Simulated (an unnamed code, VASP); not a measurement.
# Cross-check of Rb3SBr (antiperovskite type (invented)) between VASP and the unnamed code, part 2 of 2

One calculation is typed for both programs; each brings its own data sets. How far apart do they land? The cell is generated by rule, not measured, and may not be a known phase. The cell is taken from a series of runs on this material, whose earlier steps may have relaxed, scaled, displaced or heated it; both programs get it as it stands.

VASP 6.6.1 and the unnamed code.

So far: The starting structure; the unnamed code: relaxation of cell and atoms, LDA.

### 3. VASP: relaxation of cell and atoms, LDA

Level of this step: VASP Kohn-Sham DFT of a periodic cell, LDA, VASP PAW LDA potentials, recommended; plane waves and PAW (Br, S, Rb_sv); invented cell (VASP).

The same cell, functional (in two slightly different forms), mesh and smearing now go to VASP, with its own data sets.

Lines of VASP's logs that name or quote its potential files are left out.

INCAR

```
PREC = Accurate
ENCUT = 600
EDIFF = 1E-6
ISMEAR = 0
SIGMA = 0.02
LREAL = False
LASPH = True
NELM = 100
ALGO = Normal
ISIF = 3
LWAVE = False
LCHARG = False
IBRION = 2
NSW = 100
EDIFFG = -0.005
```

POSCAR

```
Rb3SBr
1.0
    6.0804357932      0.0000000000      0.0000000000
    0.0000000000      6.0804357932      0.0000000000
    0.0000000000      0.0000000000      6.0804357932
Br S Rb
1 1 3
Direct
    0.0000000000      0.0000000000      0.0000000000
    0.5000000000      0.5000000000      0.5000000000
    0.5000000000      0.5000000000      0.0000000000
    0.5000000000      0.0000000000      0.5000000000
    0.0000000000      0.5000000000      0.5000000000
```

KPOINTS

```
Automatic mesh
0
Gamma
  6 6 6
```

PAW data sets: Br, S and Rb_sv (LDA family, release 64).

Started as:

```
mpirun -np 1 vasp_std > vasp.out
```

Numbers of over 12 decimals in the logs are rounded to 6 here.

The log of the run:

```text
[banner, memory and clock lines left out]
POSCAR found type information on POSCAR BrS Rb
 POSCAR found :  3 types and       5 ions
 LDA part: xc-table for (Slater(with rela. corr.)+CA(PZ))
 , standard interpolation
 POSCAR, INCAR and KPOINTS ok, starting setup
 FFT: planning ... GRIDC
 FFT: planning ... GRID_SOFT
 FFT: planning ... GRID
 WAVECAR not read
 entering main loop
N       E                     dE             d eps       ncg     rms          rms(c)
DAV:   1     0.284500120041E+03    0.28450E+03   -0.18322E+04   960   0.155E+03
DAV:   2     0.481923493363E+01   -0.27968E+03   -0.27621E+03  1552   0.277E+02
DAV:   3    -0.178148540363E+02   -0.22634E+02   -0.22620E+02  1136   0.825E+01
DAV:   4    -0.184033227207E+02   -0.58847E+00   -0.58800E+00  1576   0.117E+01
DAV:   5    -0.184139690395E+02   -0.10646E-01   -0.10646E-01  1264   0.160E+00    0.741E+00
DAV:   6    -0.160624703152E+02    0.23515E+01   -0.53585E+00  1064   0.760E+00    0.634E+00
DAV:   7    -0.157355647708E+02    0.32691E+00   -0.20452E+00  1248   0.471E+00    0.354E+00
DAV:   8    -0.157017774418E+02    0.33787E-01   -0.31417E-01  1104   0.223E+00    0.815E-01
DAV:   9    -0.156821912322E+02    0.19586E-01   -0.83293E-02  1224   0.981E-01    0.371E-01
DAV:  10    -0.156844948512E+02   -0.23036E-02   -0.28887E-02  1192   0.527E-01    0.317E-01
DAV:  11    -0.156835019431E+02    0.99291E-03   -0.16226E-02  1072   0.387E-01    0.555E-02
DAV:  12    -0.156835119087E+02   -0.99656E-05   -0.66529E-04  1232   0.983E-02    0.592E-02
DAV:  13    -0.156835140299E+02   -0.21213E-05   -0.21651E-04  1296   0.488E-02    0.160E-02
DAV:  14    -0.156835181527E+02   -0.41227E-05   -0.19625E-05  1248   0.169E-02    0.294E-02
DAV:  15    -0.156835169372E+02    0.12155E-05   -0.27918E-06   864   0.699E-03    0.111E-02
DAV:  16    -0.156835165237E+02    0.41347E-06   -0.33277E-06   976   0.624E-03
   1 F= -.15683517E+02 E0= -.15683517E+02  d E =-.156835E+02
       N       E                     dE             d eps       ncg     rms          rms(c)
DAV:   1    -0.156840365425E+02   -0.51961E-03   -0.99193E-03  1008   0.537E-01    0.118E-01
DAV:   2    -0.156836579155E+02    0.37863E-03   -0.97617E-04  1200   0.162E-01    0.457E-02
DAV:   3    -0.156835692309E+02    0.88685E-04   -0.23930E-04  1136   0.778E-02    0.220E-02
DAV:   4    -0.156835688079E+02    0.42303E-06   -0.35022E-05  1336   0.238E-02    0.737E-03
DAV:   5    -0.156835693114E+02   -0.50348E-06   -0.19500E-06   840   0.671E-03
   2 F= -.15683569E+02 E0= -.15683569E+02  d E =-.527876E-04
[... lines that VASP prints between these steps are left out, but for these:]
 reached required accuracy - stopping structural energy minimisation
```

Hardware: 1 MPI rank of an x86-64 processor (model not recorded), shared host.

OUTCAR, selected parts (step 3):

```text
 ion  position               nearest neighbor table
   1  0.000  0.000  0.000-
   2  0.500  0.500  0.500-   3 3.04   4 3.04   5 3.04   3 3.04   4 3.04   5 3.04
   3  0.500  0.500  0.000-   2 3.04   2 3.04   5 4.30   4 4.30   4 4.30   5 4.30   4 4.30   4 4.30
                             5 4.30   5 4.30
   4  0.500  0.000  0.500-   2 3.04   2 3.04   5 4.30   3 4.30   3 4.30   3 4.30   5 4.30   3 4.30
                             5 4.30   5 4.30
   5  0.000  0.500  0.500-   2 3.04   2 3.04   4 4.30   3 4.30   4 4.30   3 4.30   3 4.30   4 4.30
                             3 4.30   4 4.30

----------------------------------------------------------------------------------------

  volume of cell :     224.8040

  direct lattice vectors                    reciprocal lattice vectors
     6.080435793  0.000000000  0.000000000     0.164461896  0.000000000  0.000000000
     0.000000000  6.080435793  0.000000000     0.000000000  0.164461896  0.000000000
     0.000000000  0.000000000  6.080435793     0.000000000  0.000000000  0.164461896

 Following reciprocal coordinates:
            Coordinates               Weight
  0.000000  0.000000  0.000000      1.000000
  0.166667  0.000000  0.000000      6.000000
  0.333333  0.000000  0.000000      6.000000
  0.500000  0.000000  0.000000      3.000000
  0.166667  0.166667  0.000000     12.000000
  0.333333  0.166667  0.000000     24.000000
  0.500000  0.166667  0.000000     12.000000
  0.333333  0.333333  0.000000     12.000000
  0.500000  0.333333  0.000000     12.000000
  0.500000  0.500000  0.000000      3.000000
  0.166667  0.166667  0.166667      8.000000
  0.333333  0.166667  0.166667     24.000000
  0.500000  0.166667  0.166667     12.000000
  0.333333  0.333333  0.166667     24.000000
  0.500000  0.333333  0.166667     24.000000
[...]
14      -9.4571      2.00000
     15      -2.6301      2.00000
     16      -2.5449      2.00000
     17      -2.5108      2.00000
     18      -1.0657      2.00000
     19      -0.6160      2.00000
     20      -0.6128      2.00000
     21       1.9843      0.00000
     22       3.2115      0.00000
     23       3.5442      0.00000
     24       4.0167      0.00000

 k-point    13 :       0.5000    0.1667    0.1667
  band No.  band energies     occupation
      1     -26.7456      2.00000
      2     -26.7353      2.00000
      3     -26.7258      2.00000
      4     -14.2772      2.00000
      5     -11.6617      2.00000
      6     -11.0922      2.00000
      7     -11.0761      2.00000
      8     -11.0676      2.00000
      9     -11.0286      2.00000
     10     -10.9639      2.00000
     11     -10.9408      2.00000
     12     -10.7956      2.00000
     13     -10.7686      2.00000
     14      -9.3328      2.00000
     15      -2.6643      2.00000
     16      -2.5560      2.00000
     17      -2.5100      2.00000
     18      -1.2881      2.00000
     19      -0.6455      2.00000
     20      -0.6288      2.00000
     21       2.4739      0.00000
     22       2.8974      0.00000
     23       3.8878      0.00000
     24       4.1454      0.00000

 k-point    14 :       0.3333    0.3333    0.1667
  band No.  band energies     occupation
      1     -26.7454      2.00000
      2     -26.7321      2.00000
      3     -26.7290      2.00000
      4     -14.2765      2.00000
      5     -11.7527      2.00000
      6     -11.1161      2.00000
      7     -11.0826      2.00000
      8     -11.0802      2.00000
      9     -10.9865      2.00000
     10     -10.9666      2.00000
     11     -10.9188      2.00000
     12     -10.7976      2.00000
     13     -10.7230      2.00000
     14      -9.2485      2.00000
     15      -2.6269      2.00000
     16      -2.5842      2.00000
     17      -2.5205      2.00000
     18      -1.1086      2.00000
     19      -1.0922      2.00000
     20      -0.6693      2.00000
     21       2.4018      0.00000
     22       3.5598      0.00000
     23       3.5637      0.00000
     24       4.1118      0.00000

 k-point    15 :       0.5000    0.3333    0.1667
  band No.  band energies     occupation
      1     -26.7413      2.00000
      2     -26.7353      2.00000
      3     -26.7298      2.00000
      4     -14.2761      2.00000
      5     -11.8176      2.00000
      6     -11.1304      2.00000
      7     -11.0860      2.00000
      8     -11.0813      2.00000
      9     -10.9778      2.00000
     10     -10.9540      2.00000
     11     -10.9036      2.00000
     12     -10.8094      2.00000
     13     -10.7088      2.00000
     14      -9.1429      2.00000
     15      -2.6344      2.00000
     16      -2.5998      2.00000
     17      -2.5208      2.00000
     18      -1.3202      2.00000
     19      -1.1187      2.00000
     20      -0.6957      2.00000
     21       2.8298      0.00000
     22       3.1937      0.00000
     23       3.8994      0.00000
     24       4.0852      0.00000

------------------------ aborting loop because EDIFF is reached ----------------------------------------

  FORCE on cell =-STRESS in cart. coord.  units (eV):
  Direction    XX          YY          ZZ          XY          YZ          ZX
  --------------------------------------------------------------------------------------
  augment   -28.90307   -28.90307   -28.90307    -0.00000    -0.00000    -0.00000
  -------------------------------------------------------------------------------------
  Total        0.0244157      0.0244157      0.0244157      0.0000000      0.0000000     -0.0000000
  in kB        0.1737666      0.1737666      0.1737666      0.0000000      0.0000000     -0.0000000
  external PRESSURE =       0.1737666 kB  Pullay stress =       0.0000000 kB

 VOLUME and BASIS-vectors are now :
 -----------------------------------------------------------------------------
  energy-cutoff  :      600.00
  volume of cell :      225.12
      direct lattice vectors                 reciprocal lattice vectors
     6.083284264  0.000000000 -0.000000000     0.164384888 -0.000000000  0.000000000
     0.000000000  6.083284264  0.000000000    -0.000000000  0.164384888 -0.000000000
     0.000000000  0.000000000  6.083284264     0.000000000 -0.000000000  0.164384888

 POSITION                                       TOTAL-FORCE (eV/Angst)
 -----------------------------------------------------------------------------------
      0.00000      0.00000      0.00000         0.000000      0.000000      0.000000
      3.04164      3.04164      3.04164        -0.000000     -0.000000      0.000000
      3.04164      3.04164      0.00000         0.000000      0.000000      0.000000
      3.04164      0.00000      3.04164         0.000000     -0.000000      0.000000
      0.00000      3.04164      3.04164        -0.000000     -0.000000      0.000000
 -----------------------------------------------------------------------------------
    total drift:                                0.000000     -0.000000      0.000000

  FREE ENERGIE OF THE ION-ELECTRON SYSTEM (eV)
  ---------------------------------------------------
  free  energy   TOTEN  =       -15.6835693114 eV

  energy  without entropy=      -15.6835693114  energy(sigma->0) =      -15.68356931

 reached required accuracy - stopping structural energy minimisation

[... 5 further parts left out ...]
```

CONTCAR:

```
Rb3SBr
   1.00000000000000
     6.0832842639714206    0.0000000000000000   -0.0000000000000000
     0.0000000000000000    6.0832842639714206    0.0000000000000000
     0.0000000000000000    0.0000000000000000    6.0832842639714206
  Br              S               Rb
     1     1     3
Direct
     0.0000000000000000    0.0000000000000000    0.0000000000000000
     0.5000000000000000    0.5000000000000000    0.5000000000000000
     0.5000000000000000    0.5000000000000000    0.0000000000000000
     0.5000000000000000    0.0000000000000000    0.5000000000000000
     0.0000000000000000    0.5000000000000000    0.5000000000000000
```

### 4. Differences

Known differences besides the potentials themselves: the two LDA forms differ slightly; the cutoff is 420 eV in the unnamed code and 600 eV in VASP; VASP's log shows a relativistic correction to its local exchange, the unnamed code's none; the unnamed code adds a Pulay correction to the stress that steers its cell, VASP none. Total energies have different zeros and are not compared.

Both answers:

```
                                         quantity  unnamed   VASP  difference
                                      volume (Å³)  224.80  225.12     -0.14 %
edge a after relaxation, in the typed setting (Å)   6.080   6.083     -0.05 %
```

### 5. Results

```yaml
difference_in_volume_relaxation_of_cell_and_atoms_lda: -0.14 %
```

**Reading.** The difference in volume is -0.14 % (relaxation of cell and atoms, LDA), within the 1.2 % picked in this series as the mark of a large difference, as far as the stopping tolerances let one tell. How closely two codes agree says nothing of how well the functional describes the real material.

[Lines on the potential files, build, host, timing and source positions are cut from VASP's logs without a mark.]

[Logs are printed without paths, hosts, clocks, repeated set-up lines and the standing remarks that a program may print on its own settings, such as how far it seeks lower states.]

[Hosts, paths, dates, database ids (printed as entryN), source tags and the programs' standing remarks are cut or masked in the printed files.]

[VASP runs that did not converge can be left out without a line of their own.]
